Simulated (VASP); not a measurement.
A convergence study with VASP on HfC (rock salt): one setting is varied, all else stays as given below, so the limit is that of these other settings.

```
CELL_PARAMETERS angstrom
      0.00000     2.32000     2.32000
      2.32000     0.00000     2.32000
      2.32000     2.32000     0.00000
ATOMIC_POSITIONS crystal
  Hf 0.00000 0.00000 0.00000
  C  0.50000 0.50000 0.50000
```

Method: PBE GGA, VASP's PBE PAW potentials (set 64) (plane waves; VASP 6.6.1). The tightest run used: 700 eV cut-off, 23×23×23 Γ-centred mesh, tetrahedra with Blöchl corrections, potentials Hf_pv C.

Problem. The settings run are 3×3×3 mesh; 4×4×4 mesh; 5×5×5 mesh; 6×6×6 mesh; 7×7×7 mesh; 8×8×8 mesh; 9×9×9 mesh; 10×10×10 mesh; 11×11×11 mesh; 12×12×12 mesh; 13×13×13 mesh; 14×14×14 mesh; 15×15×15 mesh; 16×16×16 mesh; 17×17×17 mesh; 18×18×18 mesh; 19×19×19 mesh; 20×20×20 mesh; 21×21×21 mesh; 22×22×22 mesh; 23×23×23 mesh. From which on does the stress (every component) stay within 0.1 GPa of the tightest run?

Solution. From 7×7×7 mesh on: it is off by 0.03 there and by no more than 0.1 in any finer run, while 6×6×6 mesh just misses the limit: its difference rounds to 0.10 but lies slightly above it.
```
setting        E (eV/atom)  pressure (GPa)  irreducible k-points  difference judged (GPa)
-------------  -----------  --------------  --------------------  -----------------------
3×3×3 mesh        -10.3255            0.79                     4                     0.19
4×4×4 mesh        -10.4478            0.52                     8                     0.46
5×5×5 mesh        -10.4920            1.57                    10                     0.59
6×6×6 mesh        -10.5117            1.08                    16                     0.10
7×7×7 mesh        -10.5178            0.95                    20                     0.03
8×8×8 mesh        -10.5203            0.90                    29                     0.08
9×9×9 mesh        -10.5219            1.03                    35                     0.05
10×10×10 mesh     -10.5231            0.99                    47                     0.01
11×11×11 mesh     -10.5240            0.97                    56                     0.01
12×12×12 mesh     -10.5244            0.96                    72                     0.02
13×13×13 mesh     -10.5246            0.98                    84                     0.00
14×14×14 mesh     -10.5245            0.99                   104                     0.01
15×15×15 mesh     -10.5245            0.98                   120                     0.00
16×16×16 mesh     -10.5245            0.98                   145                     0.00
17×17×17 mesh     -10.5244            0.97                   165                     0.01
18×18×18 mesh     -10.5244            0.98                   195                     0.00
19×19×19 mesh     -10.5244            0.98                   220                     0.00
20×20×20 mesh     -10.5245            0.98                   256                     0.00
21×21×21 mesh     -10.5245            0.98                   286                     0.00
22×22×22 mesh     -10.5245            0.98                   328                     0.00
23×23×23 mesh     -10.5245            0.98                   364                     0.00
```

Left out are rungs that failed or repeat a setting and relaxations that didn't move; long series are thinned to 24 rows.

The compound is HfC in the rock salt structure. The cell was not relaxed at this level.
